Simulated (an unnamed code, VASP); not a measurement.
# Mo2NO2 (Mo2NO2 MXene monolayer): VASP beside the unnamed code, part 2 of 2

Aim: how closely do two programs agree when they are given the same cell, functional and k mesh? Of the first pair: The structure shown is the start of the unnamed-code relaxation below; VASP solves that cell, so the two are compared at the walk's first step.

VASP 6.6.1 and the unnamed code.

So far: Set-up; the unnamed code: relaxation, PBE with D3(BJ).

### Step 3. VASP: single point, PBE with D3(BJ), start cell, pair 1

Level of this step: PBE with D3(BJ), zero-moment start; plane waves and PAW (O, Mo_sv, N) (VASP).

The same cell, functional, mesh and smearing now go to VASP, with its own data sets.

Lines of VASP's logs that name or quote its potential files are left out.

The input, INCAR:

```
SYSTEM = Mo2NO2
PREC = Accurate
ENCUT = 520
EDIFF = 1E-06
NELM = 200
ISMEAR = -1
SIGMA = 0.05
LREAL = .FALSE.
ALGO = Normal
GGA = PE
IVDW = 12
NBANDS = 31
ISPIN = 2
MAGMOM = 0 0 -0 -0 -0
LASPH = .TRUE.
LMAXMIX = 4
LORBIT = 11
LWAVE = .FALSE.
LCHARG = .FALSE.
ISIF = 2
LDIPOL = .TRUE.
IDIPOL = 3
DIPOL = 0.5 0.5 0.5
LVHAR = .TRUE.
GGA_COMPAT = .FALSE.
NELMDL = -8
KPAR = 2
```

The input, POSCAR:

```
Mo2NO2
1.0
    2.9532360000      0.0000000000      0.0000000000
   -1.4766180000      2.5575770000      0.0000000000
    0.0000000000      0.0000000000     40.1923190000
O Mo N
2 2 1
Direct
    0.3333333333      0.6666666667      0.4428706888
    0.6666666667      0.3333333333      0.5571293112
    0.6666666667      0.3333333333      0.4710076818
    0.3333333333      0.6666666667      0.5289923182
    0.0000000000      0.0000000000      0.5000000000
```

The input, KPOINTS:

```
Automatic mesh
0
Gamma
12 12 1
0 0 0
```

The projector-augmented-wave data sets are O, Mo_sv and N (PBE family, release 64).

The run is started by

```sh
$ mpirun -np 2 vasp_std
```

Numbers of over 12 decimals in the logs are rounded to 6 here.

Output:

```text
[banner, memory and clock lines left out]
running    2 mpi-ranks, on    1 nodes
 distrk:  each k-point on    1 cores,    2 groups
 distr:  one band on    1 cores,    1 groups

 POSCAR found type information on POSCAR O MoN
 POSCAR found :  3 types and       5 ions
 LDA part: xc-table for (Slater+PW92), standard interpolation
 POSCAR, INCAR and KPOINTS ok, starting setup
 FFT: planning ... GRIDC
 FFT: planning ... GRID_SOFT
 FFT: planning ... GRID
 WAVECAR not read
 entering main loop
       N       E                     dE             d eps       ncg     rms          rms(c)
DAV:   1     0.397995295848E+03    0.39800E+03   -0.24361E+04  3148   0.115E+03
DAV:   2    -0.177690386508E+02   -0.41576E+03   -0.40451E+03  3169   0.316E+02
DAV:   3    -0.522655451397E+02   -0.34497E+02   -0.33501E+02  2853   0.873E+01
DAV:   4    -0.532134686639E+02   -0.94792E+00   -0.92888E+00  3109   0.146E+01
DAV:   5    -0.532287846441E+02   -0.15316E-01   -0.15263E-01  2876   0.165E+00
DAV:   6    -0.532291187063E+02   -0.33406E-03   -0.33394E-03  3102   0.231E-01
DAV:   7    -0.532291260183E+02   -0.73119E-05   -0.73110E-05  2920   0.302E-02
DAV:   8    -0.532291262206E+02   -0.20235E-06   -0.20235E-06  2530   0.481E-03    0.563E+01
DAV:   9    -0.456999149895E+02    0.75292E+01   -0.46171E+01  2622   0.452E+01    0.154E+01
DAV:  10    -0.455279730821E+02    0.17194E+00   -0.12307E+01  2818   0.247E+01    0.170E+01
DAV:  11    -0.446940482889E+02    0.83392E+00   -0.28225E+00  3019   0.134E+01    0.207E+00
DAV:  12    -0.446590863044E+02    0.34962E-01   -0.28006E-01  2895   0.371E+00    0.619E-01
DAV:  13    -0.446599404482E+02   -0.85414E-03   -0.25948E-02  2841   0.921E-01    0.215E-01
DAV:  14    -0.446599087098E+02    0.31738E-04   -0.79264E-04  2883   0.218E-01    0.106E-01
[...]
DAV:  20    -0.446601215416E+02   -0.72002E-04   -0.74786E-06  2486   0.830E-03    0.248E-03
DAV:  21    -0.446601440089E+02   -0.22467E-04   -0.73018E-07  2191   0.347E-03    0.145E-03
DAV:  22    -0.446601621749E+02   -0.18166E-04   -0.55071E-07  2104   0.272E-03    0.106E-03
DAV:  23    -0.446601819383E+02   -0.19763E-04   -0.55481E-07  2046   0.276E-03    0.108E-03
DAV:  24    -0.446601865607E+02   -0.46224E-05   -0.84954E-08  1906   0.105E-03    0.757E-04
DAV:  25    -0.446601896300E+02   -0.30693E-05   -0.71530E-08  1878   0.101E-03    0.159E-04
DAV:  26    -0.446601924095E+02   -0.27795E-05   -0.96820E-08  1832   0.760E-04    0.147E-04
DAV:  27    -0.446601930894E+02   -0.67990E-06   -0.20146E-08  1906   0.409E-04
   1 F= -.45978414E+02 E0= -.45962797E+02  d E =-.312340E-01  mag=    -0.0000
```

Parts of OUTCAR (step 3):

```text
ion  position               nearest neighbor table
   1  0.333  0.667  0.443-   3 2.05   3 2.05   3 2.05
   2  0.667  0.333  0.557-   4 2.05   4 2.05   4 2.05
   3  0.667  0.333  0.471-   1 2.05   1 2.05   1 2.05   5 2.07   5 2.07   5 2.07   4 2.89   4 2.89
                             4 2.89
   4  0.333  0.667  0.529-   2 2.05   2 2.05   2 2.05   5 2.07   5 2.07   5 2.07   3 2.89   3 2.89
                             3 2.89
   5  0.000  0.000  0.500-   4 2.07   3 2.07   4 2.07   3 2.07   3 2.07   4 2.07

  LATTYP: Found a hexagonal cell.
 ALAT       =     2.9532360000
 C/A-ratio  =    13.6095858915

 Subroutine GETGRP returns: Found 12 space group operations
 (whereof 12 operations were pure point group operations)

The static configuration has the point symmetry D_3d.

 Found     19 irreducible k-points:

   k-points           NKPTS =     19   k-points in BZ     NKDIM =     19   number of bands    NBANDS=     31

   dimension x,y,z NGX =    24 NGY =   24 NGZ =  300
   dimension x,y,z NGXF=    48 NGYF=   48 NGZF=  600

   ENCUT  =  520.0 eV  38.22 Ry    6.18 a.u.   5.49  5.49 74.73*2*pi/ulx,y,z

   NELECT =      45.0000    total number of electrons

 k-points in reciprocal lattice and weights: Automatic mesh
   0.00000000  0.00000000  0.00000000       0.007
   0.08333333  0.00000000  0.00000000       0.042
   0.16666667  0.00000000  0.00000000       0.042
   0.25000000  0.00000000  0.00000000       0.042
   0.33333333  0.00000000  0.00000000       0.042
   0.41666667  0.00000000  0.00000000       0.042
   0.50000000  0.00000000  0.00000000       0.021
   0.08333333  0.08333333  0.00000000       0.042
   0.16666667  0.08333333  0.00000000       0.083
[...]
0.33333333  0.25000000  0.00000000       0.083
   0.33333333  0.33333333  0.00000000       0.014

 dipolmoment           0.000000      0.000000     -0.000000 electrons x Angstroem

 average (electrostatic) potential at core
       1 -79.8046       2 -79.8046       3 -86.5076       4 -86.5076       5 -74.2611

 E-fermi :  -3.1881

 spin component 1
 k-point     1 :       0.0000    0.0000    0.0000
  band No.  band energies     occupation
    ...
     21      -5.5665      1.00000
     22      -5.5665      1.00000
     23      -4.4137      1.00000
     24      -3.4086      0.98799
     25      -3.4086      0.98799
     26      -2.1628      0.00000
     27      -1.4652      0.00000
     28      -1.4652      0.00000
     29       1.2868      0.00000
     30       2.3503      0.00000
    ...

 k-point     2 :       0.0833    0.0000    0.0000
  band No.  band energies     occupation
    ...
     21      -5.3968      1.00000
     22      -5.1353      1.00000
     23      -4.4057      1.00000
     24      -3.3210      0.93449
     25      -3.2668      0.82835
     26      -2.1288      0.00000
     27      -1.5061      0.00000
     28      -1.4061      0.00000
     29       1.5787      0.00000
     30       1.9277      0.00000
    ...

 k-point     3 :       0.1667    0.0000    0.0000
  band No.  band energies     occupation
    ...
     19      -7.6267      1.00000
     20      -6.8240      1.00000
     21      -5.5702      1.00000
     22      -4.5593      1.00000
     23      -3.9921      1.00000
     24      -3.0607      0.07260
     25      -2.9502      0.00851
     26      -2.0347      0.00000
     27      -1.3345      0.00000
     28      -1.2777      0.00000
    ...

 k-point     4 :       0.2500    0.0000    0.0000
  band No.  band energies     occupation
    ...
     19      -7.7624      1.00000
     20      -7.2420      1.00000
     21      -5.7733      1.00000
     22      -4.0713      1.00000
     23      -3.4521      0.99493
     24      -3.0274      0.03866
     25      -2.3760      0.00000
     26      -1.8759      0.00000
     27      -1.1152      0.00000
     28      -0.5793      0.00000
    ...

 k-point     5 :       0.3333    0.0000    0.0000
  band No.  band energies     occupation
    ...
     19      -7.6391      1.00000
     20      -7.3364      1.00000
     21      -5.9889      1.00000
     22      -3.4951      0.99785
     23      -3.2451      0.75780
     24      -2.8475      0.00110
     25      -1.9925      0.00000
     26      -1.7075      0.00000
     27      -0.8491      0.00000
     28       0.5598      0.00000
    ...

 k-point     6 :       0.4167    0.0000    0.0000
  band No.  band energies     occupation
    ...
     18      -8.5769      1.00000
     19      -7.4489      1.00000
     20      -7.3051      1.00000
     21      -6.1027      1.00000
     22      -3.4404      0.99360
     23      -2.9123      0.00401
     24      -2.3082      0.00000
     25      -1.8844      0.00000
     26      -1.6205      0.00000
     27      -0.5753      0.00000
    ...

 Edisp (eV)   -1.31822

  Total       7.15154     7.15154     3.18315    -0.00000     0.00000     0.00000
  in kB      37.74334    37.74333    16.79958    -0.00000     0.00000     0.00000
  external pressure =       30.76 kB  Pullay stress =        0.00 kB

  energy-cutoff  :      520.00
  volume of cell :      303.58
      direct lattice vectors                 reciprocal lattice vectors
     2.953236000  0.000000000  0.000000000     0.338611611  0.195497535  0.000000000
    -1.476618000  2.557577000  0.000000000     0.000000000  0.390995071  0.000000000
     0.000000000  0.000000000 40.192319000     0.000000000  0.000000000  0.024880376

 POSITION                                       TOTAL-FORCE (eV/Angst)
 -----------------------------------------------------------------------------------
     -0.00000      1.70505     17.80000         0.000000     -0.000000     -0.245919
      1.47662      0.85253     22.39232        -0.000000      0.000000      0.245919
      1.47662      0.85253     18.93089         0.000000      0.000000     -0.914228
     -0.00000      1.70505     21.26143        -0.000000      0.000000      0.914228
      0.00000      0.00000     20.09616        -0.000000      0.000000      0.000000
 -----------------------------------------------------------------------------------
    total drift:                                0.000000      0.000000     -0.000000

  FREE ENERGIE OF THE ION-ELECTRON SYSTEM (eV)
  ---------------------------------------------------
  free  energy   TOTEN  =       -45.9784135377 eV

  energy  without entropy=      -45.9471795559  energy(sigma->0) =      -45.96279655

 vacuum level on the upper side and lower side of the slab         2.796         2.796

 total charge
# of ion       s       p       d       tot
------------------------------------------
    1        1.580   3.419   0.000   4.999
    2        1.580   3.419   0.000   4.999
    3        2.298   6.269   3.985  12.552
    4        2.298   6.269   3.985  12.552
    5        1.253   2.601   0.000   3.854
--------------------------------------------------
tot          9.009  21.977   7.970  38.956

 magnetization (x)
# of ion       s       p       d       tot
------------------------------------------
    1        0.000   0.000   0.000   0.000
    2        0.000   0.000   0.000   0.000
    3       -0.000  -0.000  -0.000  -0.000
    4       -0.000  -0.000  -0.000  -0.000
    5        0.000  -0.000   0.000  -0.000
--------------------------------------------------
tot         -0.000   0.000  -0.000  -0.000

[... 5 further parts left out ...]
```

This run allows spin, but its moments start at zero, where symmetry between the spins tends to hold them, although Mo can carry a moment. Its electron count is odd, so without a moment it is a metal by construction.

### Step 4. Differences

Known differences besides the potentials themselves: the unnamed code cuts the interaction across the vacuum, VASP repeats the sheet with a dipole correction (LDIPOL); the cutoff is 420 eV in the unnamed code and 520 eV in VASP. Total energies have different zeros and are not compared.

Forces (eV/Å; atoms numbered as in POSCAR):

| atom | unnamed code x, y, z | VASP x, y, z |
| --- | --- | --- |
| O1 | 0.000, 0.000, -0.202 | 0.000, 0.000, -0.246 |
| O2 | 0.000, 0.000, 0.202 | 0.000, 0.000, 0.246 |
| Mo3 | 0.000, 0.000, -0.904 | 0.000, 0.000, -0.914 |
| Mo4 | 0.000, 0.000, 0.904 | 0.000, 0.000, 0.914 |
| N5 | 0.000, 0.000, 0.000 | 0.000, 0.000, 0.000 |

The forces differ by 17 meV/Å r.m.s., which is 4.8 % of the r.m.s. force of 0.346 eV/Å (both taken over all components). Moments aren't recorded for both runs of this pair, so they may hold unlike magnetic states. Where the cell holds vacuum, a pressure given here is an average over it and none of the material.

### Step 5. The unnamed code: relaxation, PBE with D3(BJ)

This run makes the geometry at which the two programs are then compared.

The structure compared here is the end of the unnamed-code relaxation.

This is the run of step 2 again, met here at its other cell.

### Step 6. VASP: single point, PBE with D3(BJ), relaxed cell, pair 2

The same cell, functional, mesh and smearing now go to VASP, with its own data sets.

INCAR is that of step 3.

The input, POSCAR:

```
Mo2NO2
1.0
    3.1422318549      0.0000000000      0.0000000000
   -1.5711159275      2.7212526110      0.0000000000
    0.0000000000      0.0000000000     40.1923190102
O Mo N
2 2 1
Direct
    0.3333333333      0.6666666667      0.4481577979
    0.6666666667      0.3333333333      0.5518422021
    0.6666666667      0.3333333333      0.4740234167
    0.3333333333      0.6666666667      0.5259765833
    0.0000000000      0.0000000000      0.5000000000
```

KPOINTS is that of step 3.

The run is started by

```sh
$ mpirun -np 2 vasp_std
```

Output:

```text
[... set-up lines as in an earlier step ...]
 entering main loop
       N       E                     dE             d eps       ncg     rms          rms(c)
DAV:   1     0.409258459187E+03    0.40926E+03   -0.23455E+04  3092   0.113E+03
DAV:   2    -0.128981355024E+02   -0.42216E+03   -0.40970E+03  3210   0.305E+02
DAV:   3    -0.531528766748E+02   -0.40255E+02   -0.39224E+02  2888   0.919E+01
DAV:   4    -0.543253379830E+02   -0.11725E+01   -0.11563E+01  3092   0.160E+01
[...]
DAV:  27    -0.454301540431E+02   -0.10001E-05   -0.25023E-08  1941   0.432E-04    0.942E-05
DAV:  28    -0.454301550667E+02   -0.10235E-05   -0.29250E-08  1710   0.410E-04    0.691E-05
DAV:  29    -0.454301552544E+02   -0.18772E-06   -0.10234E-08  1927   0.266E-04
   1 F= -.46630423E+02 E0= -.46618066E+02  d E =-.247155E-01  mag=     0.0001
```

Hardware: 2 MPI ranks of Intel Xeon Platinum 8259CL at 2.50GHz (Skylake/Cascade Lake), shared host.

From OUTCAR (step 6):

```text
 Edisp (eV)   -1.20027

  Total       0.24488     0.24488     0.13594    -0.00000     0.00000     0.00000
  in kB       1.14160     1.14160     0.63373    -0.00000     0.00000     0.00000
  external pressure =        0.97 kB  Pullay stress =        0.00 kB

 POSITION                                       TOTAL-FORCE (eV/Angst)
 -----------------------------------------------------------------------------------
     -0.00000      1.81417     18.01250        -0.000000      0.000000     -0.028503
      1.57112      0.90708     22.17982        -0.000000      0.000000      0.028503
      1.57112      0.90708     19.05210        -0.000000      0.000000     -0.043933
     -0.00000      1.81417     21.14022         0.000000     -0.000000      0.043933
      0.00000      0.00000     20.09616         0.000000      0.000000      0.000000
 -----------------------------------------------------------------------------------
    total drift:                               -0.000000     -0.000000     -0.000000

  FREE ENERGIE OF THE ION-ELECTRON SYSTEM (eV)
  ---------------------------------------------------
  free  energy   TOTEN  =       -46.6304234237 eV

  energy  without entropy=      -46.6057079227  energy(sigma->0) =      -46.61806567

 magnetization (x)
# of ion       s       p       d       tot
------------------------------------------
    1       -0.000  -0.000   0.000  -0.000
    2       -0.000  -0.000   0.000  -0.000
    3        0.000   0.000   0.000   0.000
    4        0.000   0.000   0.000   0.000
    5       -0.000   0.000   0.000   0.000
--------------------------------------------------
tot         -0.000  -0.000   0.000   0.000

[... 1 part as in an earlier step ...]

[... 2 further parts left out ...]
[key lines of the parts left out:]
E-fermi :  -3.6903
```

### Step 7. Side by side

The largest component of a force difference here is 44 meV/Å. Where the cell holds vacuum, a pressure given here is an average over it and none of the material.

### Step 8. Outcome

| Quantity | Value |
| --- | --- |
| r.m.s. force difference (single point, PBE with D3(BJ), start cell, pair 1) | 4.8 % of the r.m.s. force |
| r.m.s. force difference (single point, PBE with D3(BJ), relaxed cell, pair 2) | 19 meV/Å |

The r.m.s. force difference is 4.8 % of the r.m.s. force (single point, PBE with D3(BJ), start cell, pair 1), beyond the 3 % picked in this series as the mark of a large difference. What causes the difference of the single point, PBE with D3(BJ), start cell, pair 1 pair stays open here. What causes the difference of the single point, PBE with D3(BJ), relaxed cell, pair 2 pair stays open here. How closely two codes agree says nothing of how well the functional describes the real material.

[Lines on the potential files, build, host, timing and source positions are cut from VASP's logs without a mark.]

[Logs are printed without paths, hosts, clocks, repeated set-up lines and the standing remarks that a program may print on its own settings, such as how far it seeks lower states.]

[Hosts, paths, dates, database ids (printed as entryN), source tags and the programs' standing remarks are cut or masked in the printed files.]

[VASP runs that did not converge can be left out without a line of their own.]
